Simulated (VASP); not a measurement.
# Li (Im-3m) in VASP: notebook

One crystal, Li, is run at these levels: PBEsol; tasks: single point.

Everything below comes from runs of VASP 6.6.1. Logs are shortened: lines on timing, memory, paths and dates and some standing lists are left out, and cuts for length are marked.

## 1. The structure

It takes space group Im-3m (No. 229, cubic). The conventional cell has a = 3.519 Å, b = 3.519 Å, c = 3.519 Å, α = 90.00°, β = 90.00°, γ = 90.00°. Li (site symmetry m-3m) has 8 Li at 3.05 Å as nearest neighbours.

## 2. Single point, PBEsol

Contents of INCAR:

```
PREC     = Accurate       # precision mode
ENCUT    = 520            # plane-wave cutoff, eV
EDIFF    = 1E-6           # SCF threshold, eV
ISMEAR   = -1             # smearing method
SIGMA    = 0.1            # smearing width, eV
LREAL    = False          # projectors in reciprocal space
LASPH    = True           # aspherical terms in the spheres
NELM     = 60             # most SCF steps
ALGO     = Normal         # electronic algorithm
ISIF     = 2              # what is computed and relaxed
LWAVE    = False          # write WAVECAR
LCHARG   = False          # write CHGCAR
GGA      = PS             # functional
NBANDS   = 8              # bands
```

Contents of KPOINTS:

```
regular mesh
0
Gamma
  21 21 21
```

Contents of POSCAR:

```
Li
1.0
   -1.7594220995      1.7594220995      1.7594220995
    1.7594220995     -1.7594220995      1.7594220995
    1.7594220995      1.7594220995     -1.7594220995
Li
1
Direct
    0.0000000000      0.0000000000      0.0000000000
```

Potentials or basis: VASP PAW PBE potentials, release 64 (Li_sv).

The run is started by

```console
$ cat potpaw_PBE.64/Li_sv/POTCAR > POTCAR
$ mpirun -np 1 vasp_std > vasp.out
```

OUTCAR:

```text
PREC = Accurate
   ENCUT = 520
   EDIFF = 1E-6
   ISMEAR = -1
   LREAL = False
   LASPH = True
   NELM = 60
   ISIF = 2
   GGA = PS

 ion  position               nearest neighbor table
   1  0.000  0.000  0.000-

  LATTYP: Found a body centered cubic cell.
 ALAT       =     3.5188441990

  Lattice vectors:

 A1 = (  -1.7594220995,   1.7594220995,   1.7594220995)
 A2 = (   1.7594220995,  -1.7594220995,   1.7594220995)
 A3 = (   1.7594220995,   1.7594220995,  -1.7594220995)

Analysis of symmetry for initial positions (statically):
=====================================================================
 Subroutine PRICEL returns:
 Original cell was already a primitive cell.

 Routine SETGRP: Setting up the symmetry group for a
 body centered cubic supercell.

 Subroutine GETGRP returns: Found 48 space group operations
[... 9 lines left out ...]

 Routine SETGRP: Setting up the symmetry group for a
 body centered cubic supercell.

 Subroutine GETGRP returns: Found 48 space group operations
[... 11 lines left out ...]
                                     Primitive cell

  volume of cell :      21.7856

  direct lattice vectors                    reciprocal lattice vectors
    -1.759422100  1.759422100  1.759422100     0.000000000  0.284184222  0.284184222
     1.759422100 -1.759422100  1.759422100     0.284184222  0.000000000  0.284184222
     1.759422100  1.759422100 -1.759422100     0.284184222  0.284184222  0.000000000

  length of vectors
     3.047408468  3.047408468  3.047408468     0.401897181  0.401897181  0.401897181

  position of ions in fractional coordinates (direct lattice)
     0.000000000  0.000000000  0.000000000

  ion indices of the primitive-cell ions
   primitive index   ion index
                 1           1

----------------------------------------------------------------------------------------

 KPOINTS: regular mesh

Automatic generation of k-mesh.
 Grid dimensions read from file:
 generate k-points for:   21   21   21

 Generating k-lattice:

  Cartesian coordinates                     Fractional coordinates (reciprocal lattice)
     0.000000000  0.013532582  0.013532582     0.047619048  0.000000000  0.000000000
     0.013532582  0.000000000  0.013532582     0.000000000  0.047619048  0.000000000
     0.013532582  0.013532582  0.000000000     0.000000000  0.000000000  0.047619048

  Length of vectors
     0.019137961  0.019137961  0.019137961

  Shift w.r.t. Gamma in fractional coordinates (k-lattice)
     0.000000000  0.000000000  0.000000000

 Subroutine IBZKPT returns following result:
 ===========================================

 Found    286 irreducible k-points:

 Following reciprocal coordinates:
            Coordinates               Weight
  0.000000  0.000000  0.000000      1.000000
  0.047619  0.000000  0.000000     12.000000
  0.095238  0.000000  0.000000     12.000000
  0.142857  0.000000  0.000000     12.000000
  0.190476  0.000000  0.000000     12.000000
  0.238095  0.000000  0.000000     12.000000
[... 16 lines left out ...]
  0.142857  0.095238  0.000000     48.000000
  0.190476  0.095238  0.000000     48.000000
 [... further k-points ...]
   k-points           NKPTS =    286   k-points in BZ     NKDIM =    286   number of bands    NBANDS=      8
   number of dos      NEDOS =    301   number of ions     NIONS =      1
   total plane-waves  NPLWV =  13824
   dimension x,y,z NGX =    24 NGY =   24 NGZ =   24
   dimension x,y,z NGXF=    48 NGYF=   48 NGZF=   48
   ions per type =               1
   NGX,Y,Z   is equivalent  to a cutoff of  13.09, 13.09, 13.09 a.u.
   NGXF,Y,Z  is equivalent  to a cutoff of  26.19, 26.19, 26.19 a.u.
 SYSTEM =  unknown system
   PREC   = accura    normal or accurate (medium, high low for compatibility)
   ISTART =      0    job   : 0-new  1-cont  2-samecut
   ICHARG =      2    charge: 1-file 2-atom 10-const
   ISPIN  =      1    spin polarized calculation?
   LNONCOLLINEAR =      F non collinear calculations
   LSORBIT =      F    spin-orbit coupling
   LASPH  =      T    aspherical Exc in radial PAW
   ENCUT  =  520.0 eV  38.22 Ry    6.18 a.u.   5.67  5.67  5.67*2*pi/ulx,y,z
   NELM   =     60;   NELMIN=  2; NELMDL= -5     # of ELM steps
   EDIFF  = 0.1E-05   stopping-criterion for ELM
   LREAL  =      F    real-space projection
   EDIFFG = 0.1E-04   stopping-criterion for IOM
   NSW    =      0    number of steps for IOM
   IBRION =     -1    ionic relax: 0-MD 1-quasi-New 2-CG
   NFREE  =      0    steps in history (QN), initial steepest desc. (CG)
   ISIF   =      2    stress and relaxation
   ISYM   =      2    0-nonsym 1-usesym 2-fastsym
   POTIM  = 0.5000    time-step for ionic-motion
   TEBEG  =    0.0;   TEEND  =   0.0 temperature during run
   PSTRESS=    0.0 pullay stress
   NELECT =       3.0000    total number of electrons
   NUPDOWN=      -1.0000    fix difference up-down
   EMIN   =  10.00;   EMAX   =-10.00  energy-range for DOS
   EFERMI =   0.00;   METHOD = LEGACY
   ISMEAR =    -1;   SIGMA  =   0.10  broadening in eV -4-tet -1-fermi 0-gaus
   EFERMI_NEDOS =   21; number of points for ismear=-14 and -15
   IALGO  =     38    algorithm
   IMIX   =      4    mixing-type and parameters
     AMIX     =   0.40;   BMIX     =  1.00
     AMIX_MAG =   1.60;   BMIX_MAG =  1.00
  volume/ion in A,a.u.               =      21.79       147.02
  Fermi-wavevector in a.u.,A,eV,Ry     =   0.845393  1.597561  9.723934  0.714689
  Thomas-Fermi vector in A             =   1.960574
   LORBIT       =      0    0 simple, 1 ext, 2 COOP (PROOUT), +10 PAW based schemes
   GGA     = PS    functional components
   LHFCALC =     F    Hartree Fock is set to
   AEXX    =    0.0000 exact exchange contribution
   IVDW    =     0    specifies the selected vdW correction
   LEPSILON=     F    determine dielectric tensor
   LRPA    =     F    only Hartree local field effects (RPA)
 non-spin polarized calculation
  energy-cutoff  :      520.00
  volume of cell :       21.79
 maximum number of plane-waves:       603
   NGX = 11   NGY = 11   NGZ = 11

 number of electron       2.9999993 magnetization

 Free energy of the ion-electron system (eV)
  ---------------------------------------------------
  ext. energy  EPLUGINS =         0.00000000
  ---------------------------------------------------
  free energy    TOTEN  =        -1.96962426 eV

  energy without entropy =       -1.95318660  energy(sigma->0) =       -1.96140543

 E-fermi :   0.4421     XC(G=0):  -6.8441

 val. band max:        0.4171628630   @ k =   0.2381   0.1905   0.0952
 cond. band min:       0.4673466070   @ k =   0.2857   0.1429   0.0952
 fundamental gap:      0.0501837440
 Fermi energy:         0.4420984597

 k-point     1 :       0.0000    0.0000    0.0000
  band No.  band energies     occupation
      1     -45.6056      2.00000
      2      -3.0267      2.00000
      3      14.3378      0.00000
      4      14.3378      0.00000
      5      14.3378      0.00000
      6      18.9095      0.00000
      7      18.9095      0.00000
      8      18.9095      0.00000

 k-point     2 :       0.0476    0.0000    0.0000
  band No.  band energies     occupation
      1     -45.6053      2.00000
      2      -2.9849      2.00000
      3      14.0622      0.00000
      4      14.1210      0.00000
      5      14.2669      0.00000
      6      18.1664      0.00000
      7      18.2815      0.00000
      8      19.2331      0.00000

 k-point     3 :       0.0952    0.0000    0.0000
  band No.  band energies     occupation
      1     -45.6042      2.00000
      2      -2.8596      2.00000
      3      13.2248      0.00000
      4      13.6036      0.00000
      5      14.0596      0.00000
      6      17.2073      0.00000
      7      17.3678      0.00000
      8      18.9087      0.00000

 k-point     4 :       0.1429    0.0000    0.0000
  band No.  band energies     occupation
      1     -45.6026      2.00000
      2      -2.6507      2.00000
      3      11.9607      0.00000
      4      12.9822      0.00000
      5      13.7404      0.00000
      6      16.5144      0.00000
      7      16.6803      0.00000
      8      18.7547      0.00000

 k-point     5 :       0.1905    0.0000    0.0000
  band No.  band energies     occupation
      1     -45.6007      2.00000
      2      -2.3585      2.00000
      3      10.5213      0.00000
      4      12.3660      0.00000
      5      13.3544      0.00000
      6      15.7572      0.00000
      7      16.4349      0.00000
      8      18.8362      0.00000

 k-point     6 :       0.2381    0.0000    0.0000
  band No.  band energies     occupation
      1     -45.5985      2.00000
      2      -1.9836      2.00000
      3       9.0667      0.00000
      4      11.8042      0.00000
      5      12.9530      0.00000
      6      15.1044      0.00000
      7      16.3477      0.00000
      8      19.1126      0.00000

 k-point     7 :       0.2857    0.0000    0.0000
  band No.  band energies     occupation
      1     -45.5962      2.00000
      2      -1.5284      2.00000
      3       7.6696      0.00000
      4      11.3199      0.00000
      5      12.5767      0.00000
      6      14.5588      0.00000
      7      16.3576      0.00000
      8      19.5460      0.00000

 k-point     8 :       0.3333    0.0000    0.0000
  band No.  band energies     occupation
      1     -45.5939      2.00000
      2      -0.9994      2.00000
      3       6.3688      0.00000
      4      10.9244      0.00000
      5      12.2533      0.00000
      6      14.1216      0.00000
      7      16.4302      0.00000
      8      20.1035      0.00000

 k-point     9 :       0.3810    0.0000    0.0000
  band No.  band energies     occupation
      1     -45.5922      2.00000
      2      -0.4145      1.99962
      3       5.1957      0.00000
      4      10.6241      0.00000
      5      11.9996      0.00000
      6      13.7933      0.00000
      7      16.5281      0.00000
      8      20.7469      0.00000

 k-point    10 :       0.4286    0.0000    0.0000
  band No.  band energies     occupation
      1     -45.5909      2.00000
      2       0.1769      1.86830
      3       4.2088      0.00000
      4      10.4224      0.00000
      5      11.8259      0.00000
      6      13.5743      0.00000
      7      16.6211      0.00000
      8      21.4062      0.00000
[... 78 lines left out ...]
 k-point    18 :       0.3333    0.0476    0.0000
  band No.  band energies     occupation
      1     -45.5929      2.00000
      2      -0.6789      1.99997
      3       5.7789      0.00000
      4      10.5674      0.00000
      5      11.6998      0.00000
      6      14.5296      0.00000
      7      16.5424      0.00000
      8      20.3886      0.00000

 k-point    19 :       0.3810    0.0476    0.0000
  band No.  band energies     occupation
      1     -45.5913      2.00000
      2      -0.0789      1.98913
      3       4.6871      0.00000
      4      10.3214      0.00000
      5      11.4705      0.00000
      6      14.2780      0.00000
      7      16.6570      0.00000
      8      21.0390      0.00000

 k-point    20 :       0.4286    0.0476    0.0000
  band No.  band energies     occupation
      1     -45.5904      2.00000
      2       0.4732      0.84564
      3       3.8379      0.00000
      4      10.1728      0.00000
      5      11.3308      0.00000
      6      14.1258      0.00000
      7      16.7452      0.00000
      8      21.6615      0.00000

 k-point    21 :       0.4762    0.0476    0.0000
  band No.  band energies     occupation
      1     -45.5900      2.00000
      2       0.7344      0.10209
      3       3.4775      0.00000
      4      10.1232      0.00000
      5      11.2839      0.00000
      6      14.0749      0.00000
      7      16.7788      0.00000
      8      21.9799      0.00000

 k-point    22 :       0.0952    0.0952    0.0000
  band No.  band energies     occupation
      1     -45.6018      2.00000
      2      -2.5253      2.00000
      3      11.9031      0.00000
      4      12.0351      0.00000
      5      13.2104      0.00000
      6      16.5581      0.00000
      7      16.8194      0.00000
      8      18.8335      0.00000

 k-point    23 :       0.1429    0.0952    0.0000
  band No.  band energies     occupation
      1     -45.5999      2.00000
      2      -2.2326      2.00000
      3      10.5435      0.00000
      4      11.4001      0.00000
      5      12.7139      0.00000
      6      16.4179      0.00000
      7      16.6148      0.00000
      8      18.9642      0.00000

 k-point    24 :       0.1905    0.0952    0.0000
  band No.  band energies     occupation
      1     -45.5978      2.00000
      2      -1.8570      2.00000
      3       9.1085      0.00000
      4      10.8598      0.00000
      5      12.2385      0.00000
      6      16.2396      0.00000
      7      16.4821      0.00000
      8      19.2180      0.00000

 [... further k-points ...]
[... 5 lines left out ...]
  --------------------------------------------------------------------------------------
  -------------------------------------------------------------------------------------
  Total       -0.1295807     -0.1295807     -0.1295807     -0.0000000      0.0000000      0.0000000
  in kB       -9.5297346     -9.5297346     -9.5297346     -0.0000000      0.0000000      0.0000000
  external PRESSURE =      -9.5297346 kB  Pullay stress =       0.0000000 kB

 VOLUME and BASIS-vectors are now :
 -----------------------------------------------------------------------------
  energy-cutoff  :      520.00
  volume of cell :       21.79
      direct lattice vectors                 reciprocal lattice vectors
    -1.759422100  1.759422100  1.759422100     0.000000000  0.284184222  0.284184222
     1.759422100 -1.759422100  1.759422100     0.284184222  0.000000000  0.284184222
     1.759422100  1.759422100 -1.759422100     0.284184222  0.284184222  0.000000000

 POSITION                                       TOTAL-FORCE (eV/Angst)
 -----------------------------------------------------------------------------------
      0.00000      0.00000      0.00000         0.000000     -0.000000      0.000000
 -----------------------------------------------------------------------------------
    total drift:                               -0.000000     -0.000000      0.000000

  FREE ENERGIE OF THE ION-ELECTRON SYSTEM (eV)
  ---------------------------------------------------
  free  energy   TOTEN  =        -1.9696242636 eV

  energy  without entropy=       -1.9531865961  energy(sigma->0) =       -1.96140543
```

It took 30 s on 1 thread of AMD EPYC 7R13 (Zen 3), shared host; peak memory 0.12 GiB.

Results:

* Free energy: -1.9696 eV
* Band gap on the k mesh: none (metal or under the smearing width)

Caveat: the cutoff is under 1.25 times the usual one of these potentials, so pressure, stress and relaxed cells hold a basis-set (Pulay) error; the PAW data sets were made with another functional, which shifts forces and pressure a little.

## 3. Single point, PBEsol

This run uses another cell than the first one, of 22.59 Å³/atom, 1.037 times its volume.

Contents of INCAR:

```
SYSTEM = Li
  ALGO = Normal
  EDIFF = 1E-7
  ENCUT = 520
  GGA = PS
  ISIF = 2
  ISMEAR = -1
  LASPH = .TRUE.
  LCHARG = .TRUE.
  LELF = .TRUE.
  LREAL = .FALSE.
  LVHAR = .TRUE.
  LWAVE = .FALSE.
  NBANDS = 8
  NELM = 100
  PREC = Accurate
  SIGMA = 0.1
```

Contents of KPOINTS:

```
k-points
0
G
  21 21 21
  0 0 0
```

Contents of POSCAR:

```
Li
1.0
   -1.7808805814      1.7808805814      1.7808805814
    1.7808805814     -1.7808805814      1.7808805814
    1.7808805814      1.7808805814     -1.7808805814
Li
1
Direct
    0.0000000000      0.0000000000      0.0000000000
```

Potentials or basis: VASP PAW PBE potentials, release 64 (Li_sv).

The run is started by

```console
$ cat potpaw_PBE.64/Li_sv/POTCAR > POTCAR
$ mpirun -np 1 vasp_std > vasp.out
```

It took 32 s on 1 thread of AMD EPYC 7R13 (Zen 3), shared host; peak memory 0.13 GiB.

It converged, with:

```
Free energy            : -1.9645 eV
Band gap on the k mesh : none (metal or under the smearing width)
```

Levels at points of the mesh, in eV from the Fermi level:
| k point | band 1 | band 2 | band 3 | band 4 |
| --- | --- | --- | --- | --- |
| (0.00, 0.00, 0.00) | -46.11 | -3.42 | 13.54 | 13.54 |

Caveat: the cutoff is under 1.25 times the usual one of these potentials, so pressure, stress and relaxed cells hold a basis-set (Pulay) error; the PAW data sets were made with another functional, which shifts forces and pressure a little.
